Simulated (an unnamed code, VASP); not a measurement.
## AlN: VASP beside the unnamed code

One calculation is typed for both programs; each brings its own data sets. How far apart do they land? The cell is taken from a series of runs on this material, whose earlier steps may have relaxed, scaled, displaced or heated it; both programs get it as it stands.

Method: plane waves, with VASP 6.6.1 beside it; PBE, in the unnamed code.

## Step 1: The starting structure

The cell holds 2 atoms: 1 Al and 1 N. Cell: a = 3.111 Å, b = 3.111 Å, c = 23.200 Å, α = 90.0°, β = 90.0°, γ = 120.0°. Vacuum lies along c.

## Step 2: unnamed code: G0W0 gap, PBE

The unnamed code runs on its PAW soft_1 files.

Quasiparticle shifts depend on high empty states and on the cores, so they are the hardest test of two PAW sets.

input.yaml reads:

```yaml
crystal:
  lattice:
    - [3.1108290794, 0.0, 0.0]
    - [-1.5554145397, 2.6940570096, 0.0]
    - [0.0, 0.0, 23.2]
  atoms:
    - { symbol: Al, position: [0.3333333333, 0.6666666667, 0.5] }
    - { symbol: "N", position: [0.6666666667, 0.3333333333, 0.5] }
  periodic: [true, true, false]
kpoints:
  mp_grid: { grid: [6, 6, 1] }
hamiltonian:
  xc: pbe
  pseudopotentials: { kind: paw, paw: { folder: soft_1 } }
scf:
  occupations: { method: fixed }
gw:
  n_empty_bands: 207
  ecut_chi: 60.0
  qp_bands: [v2, c2]
  qp_kpoints: band_edges
  screening: { model: contour_deformation }
```

Run with:

```console
$ dft run input.yaml --threads 4 --pin off --max-ram 17510MiB --backend cpu --events-out ev --progress --plain --runs-dir out
```

Numbers of over 12 decimals in the logs are rounded to 6 here.

The log of the run:

```text
Engine: dft, aarch64-unknown-linux-gnu
Pseudopotentials: kind: paw
Pseudopotential: Al, paw, valence charge 3, recommended cutoff 420 eV (normal), soft_1/Al.paw
Pseudopotential: N, paw, valence charge 5, recommended cutoff 420 eV (normal), soft_1/N.paw
Functional definition: PBE
  parameter kappa = 0.804
  parameter beta = 0.066725
  exchange = pbe_x(kappa = kappa, mu = beta*pi^2/3)
  correlation = pbe_c(beta = beta)
Crystal: 2 atoms, lattice volume = 194.433 Å³
Basis set: ecut = 420 eV, 3761 PW (Γ)
Bands: 8, of which v1, the nominal top of the filled ones, is band 4 counted from 1 (3 counted from 0)
Symmetry: 12 space group operations
Space group: P-6m2 (ITA 187), of the structure as read, at distance tolerance 5.8e-5 Å
k-points: 7 of 36 (time reversal used)
Non-local potential: Al, projectors of the file, l = 0: 2, l = 1: 2, l = 2: 1
Non-local potential: N, projectors of the file, l = 0: 2, l = 1: 2, l = 2: 1
PAW form: soft (Blöchl's): semilocal exchange-correlation on the pseudo side does not see the compensation charge
PAW one-centre angular grid: Al, 110 points (default); XC on 64 Gauss nodes
PAW one-centre angular grid: N, 110 points (default); XC on 64 Gauss nodes
Initial density: superposition of atomic densities (neutral atoms: chi_scale 0, normalization atom)
Initial wavefunctions: pseudopotential atomic-orbital guess
Functional: x = pbe(κ = 0.804, μ = 0.219515), c = pbe(β = 0.066725)
SCF iter   1: F=—  HF=-927.177596 eV  |F-HF|=—  |Δ(HF+E_count)|=         —  Δρ=6.93e-2  dr2=1.29e1  ethr=3.10e-3  ⟨swp⟩=6.7  Hψ=461  notcnv=0  defer=14
preconditioner: auto → none  [insulator: Δε(μ)=6.171 eV  Ē_g=15.331 eV  n_scr=10 (ndim 8)  ℏωp=7.5 eV  f_vac=0.744  ε∞_Penn≈1.2]
SCF iter   2: F=—  HF=-924.191639 eV  |F-HF|=—  |Δ(HF+E_count)|=    2.99e0  Δρ=4.80e-2  dr2=3.44e0  ethr=3.10e-3  ⟨swp⟩=5.4  Hψ=252  notcnv=0  defer=14
SCF iter   3: F=—  HF=-923.277431 eV  |F-HF|=—  |Δ(HF+E_count)|=   9.14e-1  Δρ=1.06e-2  dr2=1.62e-1  ethr=3.10e-3  ⟨swp⟩=4.0  Hψ=177  notcnv=0  defer=13
SCF iter   4: F=—  HF=-923.246561 eV  |F-HF|=—  |Δ(HF+E_count)|=   3.09e-2  Δρ=3.00e-3  dr2=3.05e-2  ethr=2.02e-3  ⟨swp⟩=3.4  Hψ=124  notcnv=0  defer=14
SCF iter   5: F=—  HF=-923.237801 eV  |F-HF|=—  |Δ(HF+E_count)|=   8.76e-3  Δρ=1.13e-3  dr2=4.25e-3  ethr=3.82e-4  ⟨swp⟩=2.4  Hψ=116  notcnv=0  defer=14
SCF iter   6: F=—  HF=-923.236509 eV  |F-HF|=—  |Δ(HF+E_count)|=   1.29e-3  Δρ=1.18e-4  dr2=3.64e-5  ethr=5.31e-5  ⟨swp⟩=3.0  Hψ=95  notcnv=0  defer=14
SCF iter   7: F=—  HF=-923.236501 eV  |F-HF|=—  |Δ(HF+E_count)|=   8.18e-6  Δρ=5.68e-5  dr2=9.43e-6  ethr=4.56e-7  ⟨swp⟩=2.9  Hψ=103  notcnv=0  defer=14
SCF iter   8: F=-923.236498 eV  HF=-923.236498 eV  |F-HF|=2.34e-8  |Δ(HF+E_count)|=   2.56e-6  Δρ=6.81e-6  dr2=4.75e-8  ethr=1.25e-9  ⟨swp⟩=10.0  Hψ=550  notcnv=0
SCF 1 converged in 8 iterations: F = -923.236498 eV  dr2 = 4.75e-8
  greatest PAW one-centre occupation: 0.792 electrons in one spin orbital (limit 2), on the N atom at site 1 (counted from 0), in its partial waves of l = 0
NSCF: frozen V_eff on 7 k-points
G₀W₀ screening: q 1/7
[... further progress lines ...]
SCF converged after 8 iterations
Free energy (F): -923.236498 eV
Harris-Foulkes:  -923.236498 eV  (|F-HF|=2.34e-8)
Internal energy: -923.236498 eV  (E = F + TS)
E sigma→0 (E₀):  -923.236498 eV
Fermi energy:    -5.320022 eV
--- Per-component energies (eV) ---
  E_band       = -80.332710
  E_kinetic    = 153.549373
  E_local      = -3833.032281  (includes V_loc(G=0)·N_el)
  E_nonlocal   = 45.248164
  E_hartree    = 1841.409122
  E_xc         = -97.454453
  E_vxc        = -104.707111  (∫ρ·V_xc dr)
  E_paw        = -597.990419  (= ΣΔE_a)
  E_vpaw       = -24.213344  (= ΣTr[D̂ρ^β])
  E_aug_tail   = 0.000877  (compensation charges beyond the density's cutoff)
  E_ewald      = 1565.033118
  E_smearing   = -0.000000  (= −TS)
  E_closure    = -0.000000  (closes the sum)
  Σ components = -923.236498   (vs F -923.236498, Δ=0.00e0)
--- Band table (eV; the first three rows and the last of 7) ---
  k-point 0: bands = ["-19.0276", "-7.5998", "-6.0154", "-6.0154", "-2.3711", "-0.4404 (-0.4464°)", "0.1907", "0.7009"]
  k-point 1: bands = ["-18.7357", "-7.2816", "-7.2246", "-6.2177", "-1.5204", "-0.0061 (-0.0090°)", "0.8186", "1.1857"]
  k-point 2: bands = ["-18.0465", "-9.2420", "-6.5827", "-6.2761", "0.0523", "0.5123 (0.5124°)", "2.3630", "2.4753"]
  k-point 6: bands = ["-17.4256", "-9.1338", "-8.9360", "-5.3200", "0.7815", "2.8625", "3.0147", "3.9038"]
  ° read free of the cell's end (the report's vacuum.weakly_bound_levels)
--- G₀W₀: contour deformation, 6 samples at zero and on the imaginary axis and 3 off it, 36 q-points, 207 empty bands' worth ---
  eigenvalues of the whole cell's RPA ε∞ on this k-mesh (on a slab, of 1 + 4πα/V) = 1.1065, 1.4659, 1.4659; static W/v taken at q = 0 is 0.792897
  gw.qp_kpoints: band_edges: 7 of 7 stored k-points solved, in 1 pass; an edge of the gap read off the rows below is read off those points alone
    ik  band        ε_KS         Σx   Σc(E_QP)       V_xc       Z   E_QP_lin       E_QP  E_QP is
     0     3     -6.0154   -22.2083     3.2524   -17.8524  0.7728    -7.1401    -7.1188  root
     0     4     -6.0154   -22.2083     3.2524   -17.8524  0.7728    -7.1401    -7.1188  root
     0     5     -2.3711    -4.2144    -2.2486    -7.4657  0.8551    -1.3564    -1.3685  root
     0     6     -0.4404    -1.6418    -1.0515    -3.2963  0.9071     0.1659     0.1625  root
     1     3     -7.2246   -17.3113     2.9301   -12.8050  0.7584    -8.8687    -8.8008  root
     1     4     -6.2177   -22.1455     3.2869   -17.7108  0.7712    -7.3892    -7.3655  root
     1     5     -1.5204    -4.0270    -2.1431    -7.1886  0.8537    -0.4886    -0.5020  root
     1     6     -0.0061    -2.2029    -1.2769    -4.2239  0.8907     0.7444     0.7380  root
     2     3     -6.5827   -22.0696     3.3602   -17.4889  0.7681    -7.8318    -7.8033  root
     2     4     -6.2761   -18.1115     2.7444   -13.9292  0.7677    -7.7595    -7.7139  root
     2     5      0.0523    -3.9162    -2.5312    -7.5735  0.8407     1.1989     1.1784  root
     2     6      0.5123    -4.4201    -2.4696    -8.1028  0.8311     1.7505     1.7253  root
     3     3     -6.7491   -22.0456     3.3953   -17.4000  0.7668    -8.0300    -7.9994  root
     3     4     -5.6156   -19.1590     2.7258   -15.1316  0.7705    -6.9503    -6.9171  root
     3     5      0.0470    -3.7152    -2.8849    -7.7363  0.8328     1.2041     1.1832  root
     3     6      0.9151    -5.1833    -3.2602    -9.8274  0.8228     2.3329     2.2990  root
     4     3     -6.8340   -21.7283     3.3562   -17.1152  0.7660    -8.1226    -8.0908  root
     4     4     -6.5534   -17.8082     2.7838   -13.5391  0.7655    -8.0904    -8.0386  root
     4     5     -0.2824    -3.6011    -2.2683    -6.9187  0.8481     0.7836     0.7669  root
     4     6      0.5473    -3.8731    -2.0569    -7.0355  0.8457     1.6727     1.6528  root
     5     3     -7.5532   -21.3171     3.4684   -16.4954  0.7586    -8.9487    -8.9065  root
     5     4     -5.6602   -18.9823     2.7020   -14.9669  0.7708    -7.0075    -6.9735  root
     5     5      0.4533    -4.1378    -2.9072    -8.2470  0.8254     1.6804     1.6552  root
     5     6      1.5048    -4.3542    -2.9300    -8.5361  0.8176     2.7915     2.7567  root
     6     3     -8.9360   -20.4199     3.8011   -15.1256  0.7380   -10.5033   -10.4292  root
     6     4     -5.3200   -19.5761     2.6988   -15.6463  0.7717    -6.5790    -6.5510  root
     6     5      0.7815    -3.9310    -3.2228    -8.3532  0.8172     2.0072     1.9808  root
     6     6      2.8625    -5.1643    -3.6204   -10.1518  0.7687     4.2991     4.2296  root
```

The job ended after 25 s (4 threads of Arm Neoverse V1, shared host; peak memory 1.2 GiB).

## Step 3: VASP: G0W0 gap, PBE

The same cell, functional and mesh now go to VASP, with its own data sets.

Lines of VASP's logs that name or quote its potential files are left out.

The run reads the wave functions of an earlier VASP run, which isn't shown here.

INCAR reads:

```
SYSTEM = AlN
PREC = Accurate
ENCUT = 450
ISMEAR = 0
SIGMA = 0.01
LREAL = .FALSE.
GGA = PE
NBANDS = 211
ALGO = EVGW0
NELMGW = 1
ENCUTGW = 60
NOMEGA = 64
PRECFOCK = Fast
NBANDSGW = 12
LWAVE = .FALSE.
LCHARG = .FALSE.
```

POSCAR reads:

```
AlN
1.0
    3.1108290794      0.0000000000      0.0000000000
   -1.5554145397      2.6940570096      0.0000000000
    0.0000000000      0.0000000000     23.2000000000
Al N
1 1
Direct
    0.3333333333      0.6666666667      0.5000000000
    0.6666666667      0.3333333333      0.5000000000
```

KPOINTS reads:

```
Automatic mesh
0
Gamma
6 6 1
0 0 0
```

PAW data sets: Al_GW and N_GW (PBE family, release 64).

Run with:

```console
$ export OMP_NUM_THREADS=3
$ mpirun -np 1 vasp_std
```

The log of the run:

```text
[banner, memory and clock lines left out]
running    1 mpi-ranks, on    1 nodes
 distrk:  each k-point on    1 cores,    1 groups
 distr:  one band on    1 cores,    1 groups
 Offloading initialized ...    1 GPUs detected
 POSCAR found type information on POSCAR AlN
 POSCAR found :  2 types and       2 ions
|                                                                             |
|           W    W    AA    RRRRR   N    N  II  N    N   GGGG   !!!           |
|           W    W   A  A   R    R  NN   N  II  NN   N  G    G  !!!           |
|           W    W  A    A  R    R  N N  N  II  N N  N  G       !!!           |
|           W WW W  AAAAAA  RRRRR   N  N N  II  N  N N  G  GGG   !            |
|           WW  WW  A    A  R   R   N   NN  II  N   NN  G    G                |
|           W    W  A    A  R    R  N    N  II  N    N   GGGG   !!!           |
|                                                                             |
|     The default for ENCUTGWSOFT is different in this version of VASP.       |
|     please manually set ENCUTGWSOFT =60 in the INCAR file.                  |
|                                                                             |

 LDA part: xc-table for (Slater+PW92), standard interpolation
 found WAVECAR, reading the header
 POSCAR, INCAR and KPOINTS ok, starting setup
 FFT: planning ... GRIDC
 FFT: planning ... GRID_SOFT
 FFT: planning ... GRID
 reading WAVECAR
 the WAVECAR file was read successfully
 initial charge from wavefunction

 The Fermi energy was updated, please check that it is located mid-gap
 values below the HOMO (VB) or above the LUMO (CB) will cause erroneous energies
 E-fermi :  -2.7302

 calculate exact exchange contribution
 the WAVEDER file was read successfully
energies w=
    0.000    0.000    0.986    0.000    1.969    0.000    2.948    0.000
    3.921    0.000    4.887    0.000    5.843    0.000    6.789    0.000
    7.723    0.000    8.646    0.000    9.556    0.000   10.455    0.000
   11.341    0.000   12.215    0.000   13.079    0.000   13.932    0.000
   14.776    0.000   15.613    0.000   16.442    0.000   17.266    0.000
   18.086    0.000   18.904    0.000   19.721    0.000   20.539    0.000
   21.359    0.000   22.184    0.000   23.016    0.000   23.856    0.000
   24.707    0.000   25.572    0.000   26.453    0.000   27.353    0.000
   28.275    0.000   29.222    0.000   30.199    0.000   31.209    0.000
   32.256    0.000   33.347    0.000   34.487    0.000   35.682    0.000
   36.941    0.000   38.270    0.000   39.682    0.000   41.187    0.000
   42.799    0.000   44.533    0.000   46.409    0.000   48.450    0.000
   50.683    0.000   53.142    0.000   55.867    0.000   58.910    0.000
   62.334    0.000   66.223    0.000   70.682    0.000   75.852    0.000
   81.921    0.000   89.151    0.000   97.909    0.000  108.737    0.000
  122.459    0.000  140.401    0.000  164.832    0.000  200.000    0.000
 responsefunction array rank=     222
 LDA part: xc-table for (Slater+PW92), standard interpolation

 allocating  64 responsefunctions rank=   222
 shmem allocating  64 responsefunctions rank=   222
 response function shared by NCSHMEM nodes    1
 Doing            64  frequencies on each core in blocks of            64
NQ=   1    0.0000    0.0000    0.0000,
|.........|.........|.........|.........|.........|.........|.........|.........
 performed         95000 updates of chi_q(r,r)
 total number of BLAS operations         21.21 Gflops
NQ=   2    0.1667    0.0000    0.0000,
|.........|.........|.........|.........|.........|.........|.........|.........
 performed        291000 updates of chi_q(r,r)
 total number of BLAS operations         79.72 Gflops
NQ=   3    0.3333    0.0000    0.0000,
|.........|.........|.........|.........|.........|.........|.........|.........
 performed        487000 updates of chi_q(r,r)
 total number of BLAS operations        143.81 Gflops
NQ=   4    0.5000    0.0000    0.0000,
|.........|.........|.........|.........|.........|.........|.........|.........
 performed        637000 updates of chi_q(r,r)
 total number of BLAS operations        197.00 Gflops
NQ=   5    0.1667    0.1667    0.0000,
|.........|.........|.........|.........|.........|.........|.........|.........
 performed        848000 updates of chi_q(r,r)
 total number of BLAS operations        264.69 Gflops
NQ=   6    0.3333    0.1667    0.0000,
|.........|.........|.........|.........|.........|.........|.........|.........
 performed       1089000 updates of chi_q(r,r)
 total number of BLAS operations        354.99 Gflops
NQ=   7    0.3333    0.3333    0.0000,
|.........|.........|.........|.........|.........|.........|.........|.........
 performed       1209000 updates of chi_q(r,r)
 total number of BLAS operations        402.45 Gflops
 resolving degeneracies of screened two electron integrals

 calculate QP shifts <psi_nk| G(iteration)W_0 |psi_nk>: iteration 1
 entering main loop
```

(Part 1 of 2 ends here.)

[Lines on the potential files, build, host, timing and source positions are cut from VASP's logs without a mark.]

[Logs are printed without paths, hosts, clocks, repeated set-up lines and the standing remarks that a program may print on its own settings, such as how far it seeks lower states.]

[Hosts, paths, dates, database ids (printed as entryN), source tags and the programs' standing remarks are cut or masked in the printed files.]

[VASP runs that did not converge can be left out without a line of their own.]
